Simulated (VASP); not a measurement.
All values below come from PBEsol GGA, VASP's PBE PAW potentials (set 64) (plane waves; VASP). For the alloy's cell: Numerical set-up: 520 eV cut-off, 7×7×13 Γ-centred mesh, tetrahedra with Blöchl corrections, potentials Zr_sv N C.

| end member | E (eV/atom) | V (Å³/atom) | gap (eV) |
|---|---|---|---|
| ZrC (rock salt) | -10.2863 | 12.75 | 0.00 |
| ZrN (rock salt) | -10.7758 | 11.81 | 0.00 |

An ordered cell with a fraction 0.50 of the second end member relaxes to

Space group R-3m, hexagonal axes (No. 166); a = b = 3.2644 Å, c = 15.9810 Å, α = β = 90.00°, γ = 120.00°

```
atom  site  symmetry       x       y       z
----  ----  --------  ------  ------  ------
Zr      6c        3m  0.0000  0.0000  0.2494
N       3a       -3m  0.0000  0.0000  0.0000
C       3b       -3m  0.0000  0.0000  0.5000
```
(The calculation used a cell of 8 atoms; values per cell refer to that cell.)

Estimate the mixing energy and the gap, and work out from the cell above how far its volume lies from the linear mean.

Its energy is -10.5723 eV/atom, so the mixing energy is -41 meV/atom. The volume of 12.29 Å³/atom lies +0.1 % from the linear mean. The cell is without a gap at this level.
